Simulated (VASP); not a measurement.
Method: PBE GGA, VASP's PBE PAW potentials (set 64) (plane waves; VASP).

Input for VASP

### INCAR
```
SYSTEM = HfN
PREC = Accurate; ENCUT = 600; LREAL = .FALSE.
LASPH = .TRUE.
EDIFF = 1E-7; NELM = 100; ALGO = Normal
LMAXMIX = 6
ISMEAR = 1; SIGMA = 0.1
GGA = PE
ISIF = 2
LWAVE = .FALSE.; LCHARG = .FALSE.
```

### KPOINTS
```
Automatic mesh
0
Gamma
14 14 14
0 0 0
```

POSCAR:
```
HfN
1
    0.0226716724     2.2671672371     2.2671672371
    2.2671672371     0.0226716724     2.2671672371
    2.2898389094     2.2898389094     0.0000000000
Hf N
1 1
Direct
  0.0000000000   0.0000000000   0.0000000000
  0.5000000000   0.5000000000   0.5000000000
```

POTCAR, in this order: Hf_pv N (PBE.64 set). Program: vasp_std.

Output of the run:

OSZICAR:
```
       N       E                     dE             d eps       ncg     rms          rms(c)
DAV:   1     0.452292567728E+02    0.45229E+02   -0.89738E+03  9424   0.144E+03
DAV:   2    -0.221699586846E+02   -0.67399E+02   -0.63650E+02 12556   0.282E+02
DAV:   3    -0.247358434127E+02   -0.25659E+01   -0.25344E+01 12141   0.481E+01
DAV:   4    -0.247603361731E+02   -0.24493E-01   -0.24386E-01 11529   0.468E+00
DAV:   5    -0.247607625059E+02   -0.42633E-03   -0.42583E-03 12394   0.478E-01    0.482E+01
DAV:   6    -0.218353819412E+02    0.29254E+01   -0.15669E+01 11281   0.291E+01    0.401E+01
DAV:   7    -0.217756998342E+02    0.59682E-01   -0.73865E-01 10817   0.793E+00    0.262E+01
DAV:   8    -0.217655645816E+02    0.10135E-01   -0.15126E-01 11188   0.376E+00    0.681E+00
DAV:   9    -0.217528768412E+02    0.12688E-01   -0.69067E-02 11410   0.192E+00    0.153E+00
DAV:  10    -0.217525020639E+02    0.37478E-03   -0.21324E-03 11065   0.450E-01    0.439E-01
DAV:  11    -0.217524937261E+02    0.83378E-05   -0.35082E-04 11783   0.160E-01    0.375E-02
DAV:  12    -0.217524905727E+02    0.31535E-05   -0.14937E-05 11203   0.401E-02    0.439E-02
DAV:  13    -0.217524899962E+02    0.57645E-06   -0.95570E-07 11831   0.103E-02    0.190E-03
DAV:  14    -0.217524899833E+02    0.12956E-07   -0.49699E-08  6274   0.206E-03
   1 F= -.21752490E+02 E0= -.21752311E+02  d E =-.537009E-03
```

File OUTCAR:
```
------------------------ aborting loop because EDIFF is reached ----------------------------------------
  FORCE on cell =-STRESS in cart. coord.  units (eV):
  Direction    XX          YY          ZZ          XY          YZ          ZX
  --------------------------------------------------------------------------------------
  Total       -0.0081960     -0.0081960      0.0025569     -0.3053737      0.0000000      0.0000000
  in kB       -0.5634758     -0.5634758      0.1757905    -20.9944761      0.0000000      0.0000000
  external PRESSURE =      -0.3170537 kB  Pullay stress =       0.0000000 kB
  volume of cell :       23.30
      direct lattice vectors                 reciprocal lattice vectors
     0.022671672  2.267167237  2.267167237    -0.222767203  0.222767203  0.220539531
     2.267167237  0.022671672  2.267167237     0.222767203 -0.222767203  0.220539531
     2.289838909  2.289838909  0.000000000     0.218355972  0.218355972 -0.220539531
 POSITION                                       TOTAL-FORCE (eV/Angst)
 -----------------------------------------------------------------------------------
      0.00000      0.00000      0.00000         0.000000      0.000000      0.000000
      2.28984      2.28984      2.26717        -0.000000     -0.000000      0.000000
 -----------------------------------------------------------------------------------
    total drift:                                0.000000      0.000000      0.000000
  FREE ENERGIE OF THE ION-ELECTRON SYSTEM (eV)
  ---------------------------------------------------
  free  energy   TOTEN  =       -21.7524899833 eV

  energy  without entropy=      -21.7519529744  energy(sigma->0) =      -21.75231098
```
(Selected blocks of OUTCAR.)

The compound is HfN in the rock salt structure. This cell was strained or had an atom moved on purpose. The electron count is odd and the run is not spin-polarised, which forces a metal.
